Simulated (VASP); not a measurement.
# Settings for SiBrCl₃: self-consistent run

SiBrCl₃, molecule in box, 5 atoms in the cell. PBE; PAW potentials Cl, Si, Br (PBE set). VASP 6.6.1. The cell is changed on purpose: last atom moved by 0.05 Å along z.

Wanted: energy within 10 meV/atom.

What the run is for: energy.

POSCAR:
```
SiBrCl3
1.0
   12.0000000000      0.0000000000      0.0000000000
    0.0000000000     13.0000000000      0.0000000000
    0.0000000000      0.0000000000     13.0000000000
Cl Si Br
3 1 1
Direct
    0.4131416700      0.4504000000      0.6270153800
    0.6250916700      0.3780538500      0.4823384600
    0.3770750000      0.4125538500      0.3782153800
    0.4845000000      0.4638692300      0.4866461500
    0.5254166700      0.6251769200      0.4609000000
```

The series start from Plane-wave cutoff (eV): 340; Aspherical gradient terms in the spheres (LASPH): yes; Projection operators (LREAL): False; Electronic algorithm: ALGO=Normal; Delay and inner steps: defaults. Each series keeps the choices made before it, and each single choice may use up half of a tolerance.

## Plane-wave cutoff (eV)

| Plane-wave cutoff (eV) | Energy less reference (meV/atom) | SCF iterations |
|---|---|---|
| 260 | 12 | 23 |
| 300 | 5 | 23 |
| 340 | 2 | 23 |
| 390 | 1 | 23 |
| 470 | 0 | 23 |
| 590 (reference) | 0 | 23 |

Chosen: 340, the loosest value from which every tighter one stays within half of the tolerance.

## Aspherical gradient terms in the spheres (LASPH)

| Aspherical gradient terms in the spheres (LASPH) | Energy less reference (meV/atom) | SCF iterations |
|---|---|---|
| yes | 0 | 23 |
| no | 2 | 23 |

Chosen: yes.

## Projection operators (LREAL)

| Projection operators (LREAL) | Energy less reference (meV/atom) | SCF iterations |
|---|---|---|
| False | 0 | 23 |
| Auto, ROPT -0.0001 | 0 | 23 |
| Auto, ROPT -0.00025 | 0 | 23 |
| Auto, ROPT -0.0005 | 0 | 23 |
| Auto, ROPT -0.001 | 0 | 23 |
| Auto, ROPT -0.002 | -4 | 23 |

Chosen: False.

## Electronic algorithm

| Electronic algorithm | Energy less reference (meV/atom) | SCF iterations |
|---|---|---|
| ALGO=Normal | 0 | 23 |
| ALGO=Fast | 0 | 29 |
| ALGO=VeryFast | 0 | 30 |
| ALGO=All ISEARCH=1 | 0 | 17 |
| ALGO=All ISEARCH=0 | 0 | 17 |
| ALGO=Damped TIME=0.4 | 0 | 28 |
| ALGO=Damped TIME=0.1 | 0 | 50 |
| ALGO=Old Fast | 0 | 22 |

Chosen: ALGO=Normal.

## Delay and inner steps

| Delay and inner steps | Energy less reference (meV/atom) | SCF iterations |
|---|---|---|
| defaults | 0 | 23 |
| NELMDL=-2 | 0 | 27 |
| NELMDL=-8 | 0 | 26 |
| NELMDL=-12 | 0 | 30 |
| NRMM=2 | 0 | 23 |
| NRMM=6 | 0 | 23 |
| WEIMIN=0.001 | 0 | 23 |

Chosen: defaults.

## All choices together

| Input | Energy less reference (meV/atom) |
|---|---|
| the program's defaults (naive) | 17 |
| chosen settings | 2 |
| reference settings throughout | 0 |

The tolerance is met.

## The input

INCAR:
```
SYSTEM = SiBrCl3
ALGO = Normal
EDIFF = 1E-6
EFERMI = MIDGAP
ENCUT = 340
GGA = PE
GGA_COMPAT = .FALSE.
ISIF = 0
ISMEAR = 0
LASPH = .TRUE.
LCHARG = .FALSE.
LREAL = .FALSE.
LWAVE = .FALSE.
NELM = 120
PREC = Accurate
SIGMA = 0.03
```

KPOINTS:
```
k-points
0
Gamma
  1 1 1
```

Commands:
```
cat potpaw_PBE.64/Cl/POTCAR potpaw_PBE.64/Si/POTCAR potpaw_PBE.64/Br/POTCAR > POTCAR
mpirun -np 1 vasp_gam > vasp.out
```

The chosen input took VASP 6.6.1 98 s on 1 core (Intel Xeon Platinum 8175M @ 2.50GHz (Skylake/Cascade Lake)), a shared host.

## An input that fails: cutoff far too low

It runs to its end, but against the unchanged starting input it is off by 102 meV/atom in the energy.

Changes against the starting input:
```
- NELM = 120
- ENCUT = 340
+ NELM = 75
+ ENCUT = 120
```
